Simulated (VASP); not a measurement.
These are PBE GGA, VASP's PBE PAW potentials (set 64) (plane waves; VASP) values and carry that method's errors.

Input for VASP

File POSCAR:
```
CrC31Si31
1
    8.7583314357     0.0000000000     0.0000000000
    0.0000000000     8.7583314357     0.0000000000
    0.0000000000     0.0000000000     8.7583314357
Si C Cr
31 31 1
Direct
  0.4991728751   0.0009827145   0.0006468960
  0.7488871237   0.2511363664   0.9989227187
  0.7488755321   0.9993020872   0.2506998073
  0.0002006545   0.9999431852   0.9994639484
  0.2484605980   0.2493924104   0.9985167992
  0.5001316757   0.4999326318   0.9965747046
  0.7506490112   0.7515801652   0.9985190587
  0.2484882605   0.9989307180   0.2489861240
  0.4932880527   0.2472815995   0.2469908071
  0.7532993938   0.5070136866   0.2463650146
  0.5001160157   0.9969758553   0.4995719789
  0.7531784776   0.2468663434   0.5065611745
  0.7506309513   0.9989310960   0.7512127637
  0.9991862144   0.5009965457   0.0005183004
  0.2492536069   0.7507648043   0.9991496079
  0.0008507238   0.2511042663   0.2507145172
  0.2497138251   0.5006168069   0.2503410806
  0.4994655839   0.7503162283   0.2503944182
  0.9991467385   0.0008909831   0.5005404310
  0.2496234158   0.2507094475   0.5002861972
  0.7492557649   0.7502558232   0.5001812930
  0.2493177380   0.9995330313   0.7503670045
  0.4994352990   0.2507579875   0.7500000213
  0.7492926824   0.5006257722   0.7499279239
  0.0011965915   0.7515839882   0.2488749819
  0.0031045602   0.4999252420   0.4995484773
  0.2499585175   0.7500369207   0.5004491887
  0.0011961619   0.2493586582   0.7512194886
  0.2498822939   0.5008916516   0.7497125280
  0.4992590454   0.7499279169   0.7496862137
  0.0003993736   0.7507388390   0.7503418003
  0.6248249290   0.1273785584   0.1269592856
  0.8729182077   0.3751198836   0.1267634590
  0.8728823386   0.1272336254   0.3747562722
  0.1242649036   0.1254538557   0.1250964282
  0.3755508587   0.3766402347   0.1230422897
  0.6233200577   0.6244720521   0.1230632633
  0.8745673967   0.8759368477   0.1250098026
  0.3755457369   0.1233895833   0.3763818192
  0.8766328620   0.6244698388   0.3762130985
  0.6232840832   0.1234623617   0.6241202036
  0.8766976614   0.3766585326   0.6241129230
  0.8745474754   0.1255103616   0.8754696756
  0.1241679188   0.6255984572   0.1243647128
  0.3744853338   0.8759280084   0.1243954646
  0.1257079924   0.3745789492   0.3742317275
  0.3703525524   0.6296062872   0.3703193681
  0.6254641144   0.8744164679   0.3741803038
  0.1240981886   0.1247289100   0.6252024082
  0.3702618328   0.3706754951   0.6293892884
  0.6293532623   0.6294658439   0.6291182175
  0.8751773599   0.8759823520   0.6251052688
  0.3745054923   0.1248100541   0.8755807058
  0.6254314820   0.3746129441   0.8739761090
  0.8751984609   0.6255848691   0.8755728184
  0.1228293852   0.8771787656   0.3757520919
  0.1246686733   0.6257899044   0.6253471375
  0.3743257950   0.8752477155   0.6253813045
  0.1228610022   0.3761636544   0.8768166817
  0.3742996798   0.6257165999   0.8749631872
  0.6238479062   0.8771950270   0.8768466005
  0.1243878084   0.8756575766   0.8751993156
  0.5060074894   0.4935346103   0.4933104984
```

File KPOINTS:
```
Regular mesh
0
gamma
  1 1 1
0 0 0
```

INCAR:
```
ALGO = Fast   # Davidson, then RMM-DIIS
SYSTEM = CrC31Si31
PREC = Normal
NUPDOWN = 1
SIGMA = 0.05   # width (eV)
ENCUT = 400   # plane-wave cut-off (eV)
LORBIT = 11   # lm-projected
MAGMOM = 63*0.0159
LWAVE = .TRUE.
ISYM = 0
LASPH = .TRUE.   # aspherical one-centre terms
LHYPERFINE = .TRUE.
LMAXMIX = 4
LREAL = Auto
GGA = PE   # PBE
EDIFF = 1E-6
NELM = 100
LCHARG = .FALSE.
NELECT = 261.0
ISPIN = 2
NELMIN = 4
ISMEAR = 0   # Gaussian
```

POTCAR, in this order: Si C Cr_pv (PBE.64 set). Program: vasp_gam. Read from the step before: WAVECAR.

What VASP printed:

**OSZICAR**
```
       N       E                     dE             d eps       ncg     rms          rms(c)
DAV:   1    -0.459846179531E+03   -0.45985E+03   -0.15050E-05   728   0.107E-02    0.150E-02
RMM:   2    -0.459846189929E+03   -0.10398E-04   -0.39634E-05   641   0.121E-02    0.388E-02
RMM:   3    -0.459846176913E+03    0.13016E-04   -0.12442E-05   549   0.843E-03    0.248E-03
RMM:   4    -0.459846176938E+03   -0.24353E-07   -0.66527E-07   369   0.139E-03
   1 F= -.45984618E+03 E0= -.45984526E+03  d E =-.184352E-02  mag=     1.0000
```

### OUTCAR
```
------------------------ aborting loop because EDIFF is reached ----------------------------------------
  FORCE on cell =-STRESS in cart. coord.  units (eV):
  Direction    XX          YY          ZZ          XY          YZ          ZX
  --------------------------------------------------------------------------------------
  Total        5.3961600      5.4176090      5.4142238      0.0732540     -0.0988021      0.0419557
  in kB       12.8685992     12.9197500     12.9116771      0.1746939     -0.2356202      0.1000546
  external PRESSURE =      12.9000088 kB  Pullay stress =       0.0000000 kB
  volume of cell :      671.84
      direct lattice vectors                 reciprocal lattice vectors
     8.758331436  0.000000000  0.000000000     0.114176999  0.000000000  0.000000000
     0.000000000  8.758331436  0.000000000     0.000000000  0.114176999  0.000000000
     0.000000000  0.000000000  8.758331436     0.000000000  0.000000000  0.114176999
 POSITION                                       TOTAL-FORCE (eV/Angst)
 -----------------------------------------------------------------------------------
      4.37192      0.00861      0.00567         0.000424      0.012842      0.004492
      6.55900      2.19954      8.74890        -0.006713     -0.003928      0.000500
      6.55890      8.75222      2.19571         0.004082      0.013681      0.003208
      0.00176      8.75783      8.75364        -0.007150      0.010545      0.014998
      2.17610      2.18426      8.74534         0.006649     -0.006264      0.005429
      4.38032      4.37858      8.72833        -0.005351     -0.010592      0.010082
      6.57443      6.58259      8.74536        -0.005227      0.006266      0.003612
      2.17634      8.74897      2.18070         0.001159     -0.001177      0.004293
      4.32038      2.16577      2.16323         0.002974      0.000647     -0.005548
      6.59765      4.44059      2.15775        -0.013461     -0.016735      0.001146
      4.38018      8.73184      4.37542         0.002204     -0.002088     -0.002663
      6.59659      2.16214      4.43663        -0.009450      0.005925     -0.002219
      6.57427      8.74897      6.57937        -0.005655      0.002871     -0.004848
      8.75120      4.38789      0.00454        -0.006055     -0.009990      0.006833
      2.18305      6.57545      8.75088         0.005536      0.003263      0.004133
      0.00745      2.19925      2.19584        -0.000732     -0.002568      0.004259
      2.18708      4.38457      2.19257        -0.007326     -0.004682     -0.000352
      4.37449      6.57152      2.19304        -0.008384      0.007689      0.000635
      8.75086      0.00780      4.38390        -0.005783      0.012697     -0.004623
      2.18628      2.19580      4.38167         0.001324     -0.006030      0.000039
      6.56223      6.57099      4.38075        -0.004738      0.010274      0.005732
      2.18361      8.75424      6.57196         0.003751      0.013624     -0.003928
      4.37422      2.19622      6.56875        -0.001051     -0.001712      0.006431
      6.56255      4.38465      6.56812        -0.003841     -0.005514      0.002529
      0.01048      6.58262      2.17973        -0.002496      0.008018      0.009367
      0.02719      4.37851      4.37521         0.000394      0.000190     -0.005977
      2.18922      6.56907      4.38310         0.001036     -0.000269     -0.015581
      0.01048      2.18397      6.57943        -0.002088     -0.001783     -0.002957
      2.18855      4.38698      6.56623         0.008700     -0.018107     -0.003758
      4.37268      6.56812      6.56600         0.014154      0.005784     -0.008385
      0.00350      6.57522      6.57174         0.001020      0.003509     -0.005917
      5.47242      1.11562      1.11195         0.015242      0.005621      0.006849
      7.64531      3.28542      1.11024        -0.011903     -0.000602      0.011656
      7.64499      1.11435      3.28224        -0.012079      0.003031     -0.014273
      1.08835      1.09877      1.09564         0.001477      0.007760     -0.004679
      3.28920      3.29874      1.07765         0.006497      0.016585     -0.009148
      5.45924      5.46933      1.07783         0.002535      0.000157     -0.005143
      7.65975      7.67175      1.09488        -0.000058     -0.020857      0.006431
      3.28915      1.08069      3.29648        -0.001414     -0.005619      0.005129
      7.67784      5.46931      3.29500         0.015404      0.001627      0.011531
      5.45893      1.08132      5.46625         0.002966     -0.005108     -0.000108
      7.67841      3.29890      5.46619         0.000784      0.009189     -0.000782
      7.65958      1.09926      7.66765        -0.001880      0.000755     -0.009020
      1.08750      5.47920      1.08923        -0.004502     -0.001814     -0.005050
      3.27987      7.67167      1.08950        -0.001235     -0.002284     -0.001017
      1.10099      3.28069      3.27765        -0.006882      0.008306     -0.003502
      3.24367      5.51430      3.24338         0.007523      0.004165      0.006298
      5.47802      7.65843      3.27720        -0.004795     -0.008173      0.006178
      1.08689      1.09242      5.47573         0.000492     -0.004842      0.004114
      3.24288      3.24650      5.51240         0.004847      0.010878     -0.007749
      5.51208      5.51307      5.51003        -0.005307     -0.002602     -0.002387
      7.66509      7.67214      5.47488         0.004227     -0.007561      0.009458
      3.28004      1.09313      7.66863        -0.007228     -0.012126     -0.002249
      5.47774      3.28098      7.65457         0.005001      0.005040      0.001488
      7.66528      5.47908      7.66856         0.009479      0.001816     -0.001748
      1.07578      7.68262      3.29096        -0.004235      0.004874     -0.011962
      1.09189      5.48088      5.47700        -0.000309     -0.005766      0.001056
      3.27847      7.66571      5.47730         0.003405     -0.002801     -0.003127
      1.07606      3.29457      7.67945        -0.015890     -0.008101      0.008710
      3.27824      5.48023      7.66322        -0.000273      0.000709     -0.007011
      5.46387      7.68276      7.67971         0.016936      0.004281      0.001362
      1.08943      7.66930      7.66529         0.001142     -0.010095     -0.002319
      4.43178      4.32254      4.32058         0.022127     -0.012828     -0.009949
 -----------------------------------------------------------------------------------
    total drift:                               -0.037962      0.030225     -0.004814
  FREE ENERGIE OF THE ION-ELECTRON SYSTEM (eV)
  ---------------------------------------------------
  free  energy   TOTEN  =      -459.8461769377 eV

  energy  without entropy=     -459.8443334191  energy(sigma->0) =     -459.84525518

 total charge

# of ion       s       p       d       tot
------------------------------------------
    1        0.700   0.965   0.000   1.665
    2        0.698   0.967   0.000   1.665
    3        0.698   0.967   0.000   1.665
    4        0.697   0.966   0.000   1.663
    5        0.700   0.960   0.000   1.659
    6        0.697   0.970   0.000   1.667
    7        0.700   0.959   0.000   1.659
    8        0.700   0.960   0.000   1.659
    9        0.725   0.910   0.000   1.635
   10        0.725   0.911   0.000   1.636
   11        0.697   0.970   0.000   1.667
   12        0.725   0.911   0.000   1.635
   13        0.700   0.959   0.000   1.659
   14        0.700   0.965   0.000   1.665
   15        0.697   0.966   0.000   1.662
   16        0.698   0.967   0.000   1.665
   17        0.697   0.963   0.000   1.660
   18        0.697   0.962   0.000   1.660
   19        0.700   0.965   0.000   1.665
   20        0.698   0.963   0.000   1.660
   21        0.697   0.962   0.000   1.660
...
```
(Selected blocks of OUTCAR.)

At this cut-off the stress carries a Pulay error, which pulls relaxed volumes low. The cell is charged, with a uniform compensating background.  The supercell is sampled at Γ alone, which is coarse: total energies, pressure and levels can be off, energies of defects by several tenths of an eV.

The cell is a supercell with a defect, built from SiC (zinc blende): Cr_Si-vac_C, charge -1. NUPDOWN holds its total moment at 1 μB, so this needn't be the defect's lowest spin state.
